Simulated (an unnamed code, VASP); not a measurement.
# AsP: VASP beside the unnamed code

Aim: how closely do two programs agree when they are given the same cell, functional and k mesh? The cell is taken from a series of runs on this material, whose earlier steps may have relaxed, scaled, displaced or heated it; both programs get it as it stands.

Calculated with the unnamed code; plane waves, with VASP 6.6.1 beside it; PBE.

**1. The starting structure**

The cell holds 4 atoms: 2 P and 2 As. Its edges and angles: a = 3.534 Å, b = 3.534 Å, c = 32.200 Å, α = 90.0°, β = 90.0°, γ = 120.0°. Vacuum lies along c.

Structure file:

```cif
data_structure
_symmetry_space_group_name_H-M 'P 1'
_symmetry_Int_Tables_number 1
_cell_length_a 3.5338
_cell_length_b 3.5338
_cell_length_c 32.2000
_cell_angle_alpha 90.000
_cell_angle_beta 90.000
_cell_angle_gamma 120.000
_cell_volume 348.23
loop_
_atom_site_label
_atom_site_type_symbol
_atom_site_fract_x
_atom_site_fract_y
_atom_site_fract_z
_atom_site_occupancy
P1 P 0.33333 0.66667 0.46906 1
P2 P 0.66667 0.33333 0.57020 1
As3 As 0.66667 0.33333 0.42980 1
As4 As 0.00000 0.00000 0.53112 1
```

**2. VASP: single point, PBE, pair 1**

With cell and atoms fixed, the geometry can't cause a difference; cores, projectors, grids and the points listed under the comparison can.

Lines of VASP's logs that name or quote its potential files are left out.

INCAR reads:

```
SYSTEM = AsP
PREC = Accurate
ENCUT = 400
EDIFF = 1E-06
NELM = 120
ISMEAR = -1
SIGMA = 0.02
LREAL = .FALSE.
ALGO = Normal
GGA = PE
NBANDS = 16
LORBIT = 11
LWAVE = .FALSE.
LCHARG = .FALSE.
ISIF = 2
LDIPOL = .TRUE.
IDIPOL = 3
DIPOL = 0.5 0.5 0.5
LVHAR = .TRUE.
LASPH = .TRUE.
GGA_COMPAT = .FALSE.
EFERMI = MIDGAP
NELMDL = -8
KPAR = 2
```

POSCAR reads:

```
AsP
1.0
    3.5337692791      0.0000000000      0.0000000000
   -1.7668846396      3.0603339668      0.0000000000
    0.0000000000      0.0000000000     32.2000000000
P As
2 2
Direct
    0.3333333333      0.6666666667      0.4690619358
    0.6666666666      0.3333333334      0.5701997513
    0.6666666666      0.3333333334      0.4298002487
    1.0000000000      0.0000000000      0.5311165236
```

KPOINTS reads:

```
Automatic mesh
0
Gamma
6 6 1
0 0 0
```

The projector-augmented-wave data sets are P and As (PBE family, release 64).

Run with:

```
$ mpirun -np 2 vasp_std
```

Numbers of over 12 decimals in the logs are rounded to 6 here.

The program printed:

```text
[banner, memory and clock lines left out]
running    2 mpi-ranks, on    1 nodes
 distrk:  each k-point on    1 cores,    2 groups
 distr:  one band on    1 cores,    1 groups

 POSCAR found type information on POSCAR P As
 POSCAR found :  2 types and       4 ions
 LDA part: xc-table for (Slater+PW92), standard interpolation
 POSCAR, INCAR and KPOINTS ok, starting setup
 FFT: planning ... GRIDC
 FFT: planning ... GRID_SOFT
 FFT: planning ... GRID
 WAVECAR not read
 entering main loop
       N       E                     dE             d eps       ncg     rms          rms(c)
DAV:   1     0.128405838728E+03    0.12841E+03   -0.53987E+03   224   0.705E+02
DAV:   2    -0.605625613789E+01   -0.13446E+03   -0.12922E+03   352   0.142E+02
DAV:   3    -0.196692644581E+02   -0.13613E+02   -0.13567E+02   320   0.562E+01
DAV:   4    -0.199135994586E+02   -0.24434E+00   -0.24373E+00   320   0.972E+00
DAV:   5    -0.199211283097E+02   -0.75289E-02   -0.75279E-02   328   0.157E+00
DAV:   6    -0.199213649054E+02   -0.23660E-03   -0.23659E-03   360   0.254E-01
DAV:   7    -0.199213683460E+02   -0.34407E-05   -0.34402E-05   344   0.276E-02
DAV:   8    -0.199213684768E+02   -0.13076E-06   -0.13111E-06   296   0.448E-03    0.699E+00
DAV:   9    -0.198165554540E+02    0.10481E+00   -0.87133E-01   288   0.441E+00    0.433E+00
DAV:  10    -0.199387608289E+02   -0.12221E+00   -0.25408E+00   312   0.797E+00    0.167E+00
DAV:  11    -0.197573708657E+02    0.18139E+00   -0.12075E+00   312   0.556E+00    0.259E-01
DAV:  12    -0.197626173276E+02   -0.52465E-02   -0.64758E-02   312   0.151E+00    0.258E-01
DAV:  13    -0.197621959068E+02    0.42142E-03   -0.29376E-03   368   0.310E-01    0.212E-01
DAV:  14    -0.197620639273E+02    0.13198E-03   -0.78397E-04   280   0.147E-01    0.136E-01
[...]
DAV:  20    -0.197621672139E+02   -0.61377E-04   -0.11979E-05   272   0.136E-02    0.189E-02
DAV:  21    -0.197621989415E+02   -0.31728E-04   -0.38220E-06   288   0.790E-03    0.131E-02
DAV:  22    -0.197622199786E+02   -0.21037E-04   -0.17037E-06   256   0.506E-03    0.634E-03
DAV:  23    -0.197622282400E+02   -0.82613E-05   -0.58395E-07   264   0.349E-03    0.354E-03
DAV:  24    -0.197622350753E+02   -0.68353E-05   -0.77400E-07   248   0.406E-03    0.200E-03
DAV:  25    -0.197622372602E+02   -0.21849E-05   -0.93973E-08   240   0.179E-03    0.129E-03
DAV:  26    -0.197622393543E+02   -0.20941E-05   -0.64980E-08   240   0.104E-03    0.608E-04
DAV:  27    -0.197622401665E+02   -0.81218E-06   -0.16013E-08   224   0.454E-04
   1 F= -.19762240E+02 E0= -.19762193E+02  d E =-.935569E-04
```

Hardware: 2 MPI ranks of AMD EPYC 7R13 (Zen 3), shared host.

Parts of OUTCAR (step 2):

```text
ion  position               nearest neighbor table
   1  0.333  0.667  0.469-   3 2.40   3 2.40   3 2.40   4 2.86   4 2.86   4 2.86
   2  0.667  0.333  0.570-   4 2.40   4 2.40   4 2.40
   3  0.667  0.333  0.430-   1 2.40   1 2.40   1 2.40
   4  0.000  0.000  0.531-   2 2.40   2 2.40   2 2.40   1 2.86   1 2.86   1 2.86

  LATTYP: Found a hexagonal cell.
 ALAT       =     3.5337692791
 C/A-ratio  =     9.1120832903

 Subroutine GETGRP returns: Found  6 space group operations
 (whereof  6 operations were pure point group operations)

The static configuration has the point symmetry C_3v.

 Found      7 irreducible k-points:

   k-points           NKPTS =      7   k-points in BZ     NKDIM =      7   number of bands    NBANDS=     16

   dimension x,y,z NGX =    24 NGY =   24 NGZ =  210
   dimension x,y,z NGXF=    48 NGYF=   48 NGZF=  420

   ENCUT  =  400.0 eV  29.40 Ry    5.42 a.u.   5.76  5.76 52.51*2*pi/ulx,y,z

   NELECT =      20.0000    total number of electrons

 k-points in reciprocal lattice and weights: Automatic mesh
   0.00000000  0.00000000  0.00000000       0.028
   0.16666667  0.00000000  0.00000000       0.167
   0.33333333 -0.00000000  0.00000000       0.167
   0.50000000  0.00000000  0.00000000       0.083
   0.16666667  0.16666667  0.00000000       0.167
   0.33333333  0.16666667  0.00000000       0.333
   0.33333333  0.33333333  0.00000000       0.056

 dipolmoment           0.000000      0.000000      0.035490 electrons x Angstroem

 average (electrostatic) potential at core
       1 -91.6931       2 -91.2046       3 -57.4421       4 -57.5629

 E-fermi :  -1.7835

 k-point     1 :       0.0000    0.0000    0.0000
  band No.  band energies     occupation
    ...
      6      -3.9730      2.00000
      7      -3.9730      2.00000
      8      -3.6909      2.00000
      9      -3.6909      2.00000
     10      -1.8863      1.98837
     11      -1.3534      0.00000
     12      -0.7163      0.00000
     13      -0.7163      0.00000
     14       0.5507      0.00000
     15       0.7566      0.00000
    ...

 k-point     2 :       0.1667    0.0000    0.0000
  band No.  band energies     occupation
    ...
      6      -5.4665      2.00000
      7      -4.8493      2.00000
      8      -4.0997      2.00000
      9      -3.8536      2.00000
     10      -2.5812      2.00000
     11      -0.7518      0.00000
     12      -0.0415      0.00000
     13       0.2232      0.00000
     14       0.8473      0.00000
     15       1.5265      0.00000
    ...

 k-point     3 :       0.3333   -0.0000    0.0000
  band No.  band energies     occupation
    ...
      6      -5.8012      2.00000
      7      -5.7640      2.00000
      8      -4.9537      2.00000
      9      -4.8824      2.00000
     10      -3.3360      2.00000
     11      -1.6377      0.00137
     12       0.0090      0.00000
     13       0.2606      0.00000
     14       0.3415      0.00000
     15       2.1537      0.00000
    ...

  Total        1.4390652      1.4390652      0.5957471     -0.0000000      0.0000000      0.0000000
  in kB        6.6210697      6.6210697      2.7410040     -0.0000000      0.0000000      0.0000000
  external PRESSURE =       5.3277144 kB  Pullay stress =       0.0000000 kB

  energy-cutoff  :      400.00
  volume of cell :      348.23
      direct lattice vectors                 reciprocal lattice vectors
     3.533769279  0.000000000  0.000000000     0.282983953  0.163380862  0.000000000
    -1.766884640  3.060333967  0.000000000     0.000000000  0.326761723  0.000000000
     0.000000000  0.000000000 32.200000000     0.000000000  0.000000000  0.031055901

 POSITION                                       TOTAL-FORCE (eV/Angst)
 -----------------------------------------------------------------------------------
     -0.00000      2.04022     15.10379        -0.000000     -0.000000     -0.078473
      1.76688      1.02011     18.36043         0.000000      0.000000      0.091017
      1.76688      1.02011     13.83957        -0.000000      0.000000     -0.102009
      0.00000      0.00000     17.10195         0.000000     -0.000000      0.089465
 -----------------------------------------------------------------------------------
    total drift:                                0.000000     -0.000000     -0.000271

  FREE ENERGIE OF THE ION-ELECTRON SYSTEM (eV)
  ---------------------------------------------------
  free  energy   TOTEN  =       -19.7622401665 eV

  energy  without entropy=      -19.7621466096  energy(sigma->0) =      -19.76219339

 vacuum level on the upper side and lower side of the slab         2.741         2.148

 total charge
# of ion       s       p       d       tot
------------------------------------------
    1        1.099   1.322   0.000   2.421
    2        1.109   1.336   0.000   2.445
    3        1.290   1.395   0.050   2.735
    4        1.279   1.371   0.079   2.730
--------------------------------------------------
tot          4.777   5.424   0.129  10.330

[... 3 further parts left out ...]
```

**3. The unnamed code: single point, PBE, pair 1**

The unnamed code runs on its default PAW (the set named soft_2) files.

The same cell, functional, mesh and smearing now go to the unnamed code, which takes its cutoff from its data sets.

input.yaml reads:

```yaml
crystal:
  lattice:
    - [3.5337692791, 0.0, 0.0]
    - [-1.7668846396, 3.0603339668, 0.0]
    - [0.0, 0.0, 32.2]
  atoms:
    - { symbol: P, position: [0.3333333333, 0.6666666667, 0.4690619358] }
    - { symbol: As, position: [0.6666666667, 0.3333333333, 0.4298002487] }
    - { symbol: P, position: [0.6666666667, 0.3333333333, 0.5701997513] }
    - { symbol: As, position: [0.0, 0.0, 0.5311165236] }
  periodic: [true, true, false]
kpoints:
  mp_grid: { grid: [6, 6, 1] }
  band_path:
    path:
      - [0, 0, 0]
      - [0.5, 0, 0]
      - [0.3333333333333, 0.3333333333333, 0]
      - [0, 0, 0]
    npoints: 10
hamiltonian:
  xc: pbe
scf:
  occupations: { method: fermi_dirac, width: 0.02 }
  n_extra_bands: 5
output:
  eigenvalues: true
  forces: true
  stress: true
  write_density: true
  write_potential: true
  elf: true
  volumetric_format: npy
```

Run with:

```
$ dft run input.yaml --threads 4 --pin off --max-ram 17510MiB --backend cpu --events-out ev --progress --plain --runs-dir out
```

The program printed:

```text
scf.n_extra_bands = 5 over 20 filled bands (N_el = 40.0): the run solves 25 bands
Engine: dft, aarch64-unknown-linux-gnu
Pseudopotentials: kind: paw
Pseudopotential: P, paw, valence charge 5, recommended cutoff 420 eV (normal), P.paw
Pseudopotential: As, paw, valence charge 15, recommended cutoff 420 eV (normal), As.paw
Functional definition: PBE
  parameter kappa = 0.804
  parameter beta = 0.066725
  exchange = pbe_x(kappa = kappa, mu = beta*pi^2/3)
  correlation = pbe_c(beta = beta)
Crystal: 4 atoms, lattice volume = 348.227 Å³
Basis set: ecut = 420 eV, 6761 PW (Γ), exchange–correlation on 48×48×432 points (8 copies of the dense FFT grid, shifted against one another)
Bands: 25, of which v1, the nominal top of the filled ones, is band 20 counted from 1 (19 counted from 0)
Symmetry: 6 space group operations
Space group: P3m1 (ITA 156), of the structure as read, at distance tolerance 7.0e-5 Å
k-points: 7 of 36 (time reversal used)
Non-local potential: P, projectors of the file, l = 0: 2, l = 1: 2, l = 2: 2
Non-local potential: As, projectors of the file, l = 0: 2, l = 1: 2, l = 2: 3, l = 3: 1
PAW form: soft (Blöchl's): semilocal exchange-correlation on the pseudo side does not see the compensation charge
PAW one-centre angular grid: P, 110 points (default); XC on 64 Gauss nodes
PAW one-centre angular grid: As, 590 points (default); XC on 64 Gauss nodes
Initial density: superposition of atomic densities (neutral atoms: chi_scale 0, normalization atom), corrected by the library's trained network
Initial wavefunctions: pseudopotential atomic-orbital guess
Functional: x = pbe(κ = 0.804, μ = 0.219515), c = pbe(β = 0.066725)
SCF iter   1: F=—  HF=-11223.316993 eV  |F-HF|=—  |Δ(HF+E_count)|=         —  Δρ=1.66e-3  dr2=1.26e-1  ethr=1.77e-3  ⟨swp⟩=13.6  Hψ=1283  notcnv=0
preconditioner: auto → Resta (q_TF=auto, 1.902 Å⁻¹)  ε∞=2.0  [insulator: Δε(μ)=0.287 eV  Ē_g=9.003 eV  σ=0.020 eV  W_gap=1.00  n_scr=18 (ndim 8)  ℏωp=8.9 eV  f_vac=0.739  D(μ)=0.01/eV (n_scr^D=0)  ε∞_Penn≈2.0  vacuum switching on, ρ_ref=5.9e-3 e/Å³]
SCF iter   2: F=—  HF=-11223.399466 eV  |F-HF|=—  |Δ(HF+E_count)|=   8.25e-2  Δρ=4.14e-3  dr2=1.60e0  ethr=3.15e-4  ⟨swp⟩=4.0  Hψ=354  notcnv=0  defer=4  recentre
SCF iter   3: F=—  HF=-11223.310302 eV  |F-HF|=—  |Δ(HF+E_count)|=   8.92e-2  Δρ=9.69e-4  dr2=1.43e-2  ethr=3.15e-4  ⟨swp⟩=4.1  Hψ=329  notcnv=0  defer=4
SCF iter   4: F=—  HF=-11223.309810 eV  |F-HF|=—  |Δ(HF+E_count)|=   4.92e-4  Δρ=4.68e-4  dr2=5.97e-3  ethr=3.58e-5  ⟨swp⟩=3.1  Hψ=340  notcnv=0  defer=4
SCF iter   5: F=—  HF=-11223.309471 eV  |F-HF|=—  |Δ(HF+E_count)|=   3.39e-4  Δρ=2.60e-4  dr2=1.67e-3  ethr=1.49e-5  ⟨swp⟩=2.1  Hψ=203  notcnv=0  defer=4
SCF iter   6: F=—  HF=-11223.309399 eV  |F-HF|=—  |Δ(HF+E_count)|=   7.24e-5  Δρ=7.64e-5  dr2=2.29e-5  ethr=4.17e-6  ⟨swp⟩=2.0  Hψ=218  notcnv=0  defer=4
SCF iter   7: F=—  HF=-11223.309466 eV  |F-HF|=—  |Δ(HF+E_count)|=   6.73e-5  Δρ=2.92e-5  dr2=3.95e-6  ethr=5.73e-8  ⟨swp⟩=2.6  Hψ=335  notcnv=0  defer=4
SCF iter   8: F=—  HF=-11223.309466 eV  |F-HF|=—  |Δ(HF+E_count)|=   5.61e-7  Δρ=1.68e-5  dr2=9.17e-6  ethr=9.88e-9  ⟨swp⟩=3.0  Hψ=348  notcnv=0  defer=4
SCF iter   9: F=—  HF=-11223.309466 eV  |F-HF|=—  |Δ(HF+E_count)|=   7.23e-7  Δρ=4.26e-6  dr2=4.68e-7  ethr=9.88e-9  ⟨swp⟩=2.4  Hψ=219  notcnv=0  defer=4
SCF iter  10: F=-11223.309466 eV  HF=-11223.309466 eV  |F-HF|=1.07e-8  |Δ(HF+E_count)|=   2.33e-8  Δρ=1.39e-6  dr2=9.89e-9  ethr=2.50e-10  ⟨swp⟩=19.4  Hψ=1706  notcnv=0
SCF 1 converged in 10 iterations: F = -11223.309466 eV  dr2 = 9.89e-9
  greatest PAW one-centre occupation: 0.999 electrons in one spin orbital (limit 2), on the As atom at site 3 (counted from 0), in its partial waves of l = 2
NSCF: frozen V_eff on 31 k-points
WARN: The input density's exchange-correlation potential varies sharply where the density is thin. Do not read a vacuum level from v_tot or v_xc, or from such a field of the output density. On a cell that repeats whose density bears no net charge and no dipole along the vacuum's axis use v_es (v_loc + v_h of the components); under efield.dipole_correction with no amplitude use v_es + v_field, which holds any external [...]
SCF converged after 10 iterations
Free energy (F): -11223.309466 eV
Harris-Foulkes:  -11223.309466 eV  (|F-HF|=1.07e-8)
Internal energy: -11223.309379 eV  (E = F + TS)
E sigma→0 (E₀):  -11223.309422 eV
Entropy (-TS):   -0.000086 eV (-0.022 meV/atom)
Fermi energy:    -4.233376 eV
--- Per-component energies (eV) ---
  E_band       = -1036.413030
  E_kinetic    = 344.238288
  E_local      = -84037.045021  (includes V_loc(G=0)·N_el)
  E_nonlocal   = -1272.791320
  E_hartree    = 41879.183932
  E_xc         = -280.570179
  E_vxc        = -278.849185  (∫ρ·V_xc dr)
  E_paw        = -4808.597742  (= ΣΔE_a)
  E_vpaw       = 449.673835  (= ΣTr[D̂ρ^β])
  E_aug_tail   = 0.000023  (compensation charges beyond the density's cutoff)
  E_ewald      = 36952.272639
  E_smearing   = -0.000086  (= −TS)
  E_closure    = 0.000000  (closes the sum)
  Σ components = -11223.309466   (vs F -11223.309466, Δ=0.00e0)
--- Forces (eV/Å), atoms counted from 1 ---
  atom   1  P      0.00000000    -0.00000000    -0.10757694
  atom   2  As    -0.00000000     0.00000000    -0.06971758
  atom   3  P     -0.00000000     0.00000000     0.06956436
  atom   4  As     0.00000000    -0.00000000     0.10773799
  max |Σ_I F_I| component: 7.83e-6 eV/Å
--- 2D stress c σ (N/m, compression-positive) ---
        2.041156      -0.000000       0.000000
       -0.000000       2.041156       0.000000
        0.000000       0.000000       0.000000
  P = ½ c Tr σ = 2.0412 N/m
--- Band table (eV; the first three rows and the last of 7) ---
  k-point 0: bands = [... 16 lower, -6.4189, -6.1343, -6.1343, -4.3381, -3.8042, -3.1656, -3.1656, -1.8929, ... 1 higher]
  k-point 1: bands = [... 16 lower, -7.2940, -6.5431, -6.2990, -5.0286, -3.2009, -2.4928, -2.2252, -1.6026, ... 1 higher]
  k-point 2: bands = [... 16 lower, -8.2084, -7.4000, -7.3253, -5.7807, -4.0860, -2.4372, -2.1921, -2.1058, ... 1 higher]
  k-point 6: bands = [... 16 lower, -8.5194, -7.8375, -7.7561, -6.8311, -2.8725, -2.6900, -1.9570, -0.0132, ... 1 higher]
```

Run time: 4.6 s. Hardware: 4 threads of Arm Neoverse V2, shared host; peak memory 0.61 GiB.

Reading the cycles: dr2 is the Hartree energy of the density residual (eV), the measure of convergence; HF is the Harris–Foulkes estimate of the energy, which meets the free energy F at convergence.

**4. Side by side**

Known differences besides the potentials themselves: the unnamed code cuts the interaction across the vacuum, VASP repeats the sheet with a dipole correction (LDIPOL); the data sets hold 40 valence electrons in the unnamed code (on its default PAW (the set named soft_2) files) and 20 in VASP; the cutoff is 420 eV in the unnamed code and 400 eV in VASP. Total energies have different zeros and are not compared.

The two programs side by side:

| quantity | unnamed code | VASP | difference |
| --- | --- | --- | --- |
| gap on the k mesh (eV) | 0.252 | 0.249 | +0.003 |

Forces (eV/Å; atoms numbered as in POSCAR):

| atom | unnamed code x, y, z | VASP x, y, z |
| --- | --- | --- |
| P1 | 0.000, 0.000, -0.108 | 0.000, 0.000, -0.078 |
| P2 | 0.000, 0.000, 0.070 | 0.000, 0.000, 0.091 |
| As3 | 0.000, 0.000, -0.070 | 0.000, 0.000, -0.102 |
| As4 | 0.000, 0.000, 0.108 | 0.000, 0.000, 0.089 |

The forces differ by 15 meV/Å r.m.s., which is 28.6 % of the r.m.s. force of 0.052 eV/Å (both taken over all components). A gap on the mesh is an upper bound, since the band edges may lie between its points. Where the cell holds vacuum, a pressure given here is an average over it and none of the material.

**5. Other set-ups**

Further runs change the set-up of one program: the unnamed code's method, potentials or start, or VASP's data sets, cutoff or form of LDA. The table gives the unnamed code less VASP for each quantity, since a change that brings one quantity closer may part another.

| run | r.m.s. force difference (meV/Å) | gap on the k mesh (eV) |
| --- | --- | --- |
| as above | 15 | 0.0034 |
| VASP with the data sets P and As_d and a cutoff of 520 eV | 11 | 2.4e-4 |

**6. VASP: single point, PBE, pair 2**

With cell and atoms fixed, the geometry can't cause a difference; cores, projectors, grids and the points listed under the comparison can.

INCAR, as its differences from that of step 2:

```diff
@@ -5,4 +5,4 @@
 NELM = 120
-ISMEAR = -1
-SIGMA = 0.02
+ISMEAR = 0
+SIGMA = 0.01
 LREAL = .FALSE.
```

POSCAR reads:

```
AsP
1.0
    3.4288969082      0.0000000000      0.0000000000
   -1.7144484541      2.9695118294      0.0000000000
    0.0000000000      0.0000000000     34.6000000000
P As
2 2
Direct
    0.3333333333      0.6666666667      0.4559815714
    0.3333333333      0.6666666667      0.5822358380
    0.6666666666      0.3333333334      0.4177641620
    0.6666666666      0.3333333334      0.5440271961
```

KPOINTS reads:

```
Automatic mesh
0
Gamma
12 12 1
0 0 0
```

Run with:

```
$ mpirun -np 2 vasp_std
```

The program printed:

```text
[... set-up lines as in an earlier step ...]
 entering main loop
       N       E                     dE             d eps       ncg     rms          rms(c)
DAV:   1     0.127488127074E+03    0.12749E+03   -0.54037E+03   608   0.701E+02
DAV:   2    -0.595561921105E+01   -0.13344E+03   -0.12700E+03   968   0.140E+02
DAV:   3    -0.197575036929E+02   -0.13802E+02   -0.13759E+02   872   0.562E+01
DAV:   4    -0.200187515008E+02   -0.26125E+00   -0.26043E+00   864   0.982E+00
[...]
DAV:  22    -0.198231328512E+02   -0.40197E-05   -0.42032E-08   560   0.740E-04    0.319E-04
DAV:  23    -0.198231368520E+02   -0.40007E-05   -0.14304E-07   576   0.824E-04    0.185E-04
DAV:  24    -0.198231376813E+02   -0.82938E-06   -0.11800E-08   520   0.357E-04
   1 F= -.19823138E+02 E0= -.19823138E+02  d E =0.000000E+00
```

Parts of OUTCAR (step 6):

```text
  Total        1.1549677      1.1549677      0.8057195      0.0000000      0.0000000     -0.0000000
  in kB        5.2524853      5.2524853      3.6641973      0.0000000      0.0000000     -0.0000000
  external PRESSURE =       4.7230560 kB  Pullay stress =       0.0000000 kB

 POSITION                                       TOTAL-FORCE (eV/Angst)
 -----------------------------------------------------------------------------------
     -0.00000      1.97967     15.77696         0.000000     -0.000000     -0.030791
     -0.00000      1.97967     20.14536        -0.000000     -0.000000      0.116331
      1.71445      0.98984     14.45464         0.000000      0.000000     -0.129773
      1.71445      0.98984     18.82334        -0.000000      0.000000      0.044233
 -----------------------------------------------------------------------------------
    total drift:                                0.000000     -0.000000     -0.000625

  FREE ENERGIE OF THE ION-ELECTRON SYSTEM (eV)
  ---------------------------------------------------
  free  energy   TOTEN  =       -19.8231376813 eV

  energy  without entropy=      -19.8231376813  energy(sigma->0) =      -19.82313768

[... 3 further parts left out ...]
[key lines of the parts left out:]
E-fermi :  -2.2821
```

(Part 1 of 2 ends here.)

[Lines on the potential files, build, host, timing and source positions are cut from VASP's logs without a mark.]

[Logs are printed without paths, hosts, clocks, repeated set-up lines and the standing remarks that a program may print on its own settings, such as how far it seeks lower states.]

[Hosts, paths, dates, database ids (printed as entryN), source tags and the programs' standing remarks are cut or masked in the printed files.]

[VASP runs that did not converge can be left out without a line of their own.]
